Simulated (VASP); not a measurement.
A VASP calculation is set up with these files.

File KPOINTS:
```
Automatic mesh
0
Gamma
7 7 7
0 0 0
```

File POSCAR:
```
GaNi3
1
    3.5365400000     0.0000000000     0.0000000000
    0.0000000000     3.5365400000     0.0000000000
    0.0000000000     0.0000000000     3.5365400000
Ga Ni
1 3
Direct
  0.0000000000   0.0000000000   0.0000000000
  0.5000000000   0.0000000000   0.5000000000
  0.0000000000   0.5000000000   0.5000000000
  0.5000000000   0.5000000000   0.0000000000
```

INCAR:
```
SYSTEM = GaNi3
PREC = Accurate
ENCUT = 400
EDIFF = 1E-6
NELM = 100
ALGO = Normal
LREAL = .FALSE.
LASPH = .TRUE.
ISMEAR = 1
SIGMA = 0.1
GGA = PE
LMAXMIX = 4
ISPIN = 2
LORBIT = 10
LWAVE = .FALSE.
LCHARG = .FALSE.
ISIF = 2
```

POTCAR, in this order: Ga_d Ni (PBE.64 set). Program: vasp_gam. The INCAR's line for the spin-polarised start is left out here.

Output of the run:

### standard output
```
 POSCAR found type information on POSCAR GaNi
 POSCAR found :  2 types and       4 ions
 Reading from existing POTCAR
 Reading from existing POTCAR
 LDA part: xc-table for (Slater+PW92), standard interpolation

 -----------------------------------------------------------------------------
|                                                                             |
|     EEEEEEE  RRRRRR   RRRRRR   OOOOOOO  RRRRRR      ###     ###     ###     |
|     E        R     R  R     R  O     O  R     R     ###     ###     ###     |
|     E        R     R  R     R  O     O  R     R     ###     ###     ###     |
|     EEEEE    RRRRRR   RRRRRR   O     O  RRRRRR       #       #       #      |
|     E        R   R    R   R    O     O  R   R                               |
|     E        R    R   R    R   O     O  R    R      ###     ###     ###     |
|     EEEEEEE  R     R  R     R  OOOOOOO  R     R     ###     ###     ###     |
|                                                                             |
|     You are using the Gamma-point-only version with more than one           |
|     k-point or some other non-Gamma k-point.                                |
|                                                                             |
|       ---->  I REFUSE TO CONTINUE WITH THIS SICK JOB ... BYE!!! <----       |
|                                                                             |
 -----------------------------------------------------------------------------
```

From input and log, find the fault in this run and mend it.

The cause: the Γ-only program was given a k-mesh. VASP stops with an error: You are using the Gamma-point-only version with more than one k-point or some other non-Gamma k-point. ----> I REFUSE TO CONTINUE WITH THIS SICK JOB ... BYE!!! <---- To mend it, run vasp_std.

The mended run (PBE GGA, plane waves, VASP's PBE PAW potentials (set 64)) converges, and its OSZICAR ends with
```
   1 F= -.20433991E+02 E0= -.20433822E+02  d E =-.505325E-03  mag=     0.8155
```

The structure comes from a computed database's GaNi3 entry (Pm-3m); how it stands against other phases isn't given here. The cell was not relaxed at this level.
